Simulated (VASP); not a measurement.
Given:

```
PbI2
1.0
    2.28000    -3.94908     0.00000
    2.28000     3.94908     0.00000
    0.00000     0.00000     6.98000
Pb I
1 2
Direct
  0.00000   0.00000   0.00000
  0.33333   0.66667   0.26800
  0.66667   0.33333   0.73200
```

Calculation: PBE GGA, VASP's PBE PAW potentials (set 64) (plane waves; VASP). Numerical set-up: 400 eV cut-off, 7×7×5 Monkhorst-Pack mesh, Gaussian smearing of 0.050 eV, potentials Pb_d I.

### Question
Give the stress tensor in GPa (positive for a compressed cell).

### Answer

```
1.45  0.00  0.00
0.00  1.45  0.00
0.00  0.00  1.48
```
The pressure is its mean diagonal, 1.46 GPa.

The compound is PbI2 in the 1T layered structure. The cell was not relaxed at this level. The run is one of a series of settings (KPOINTS 7×7×5 Monkhorst-Pack mesh against the base run), some of them coarse on purpose.
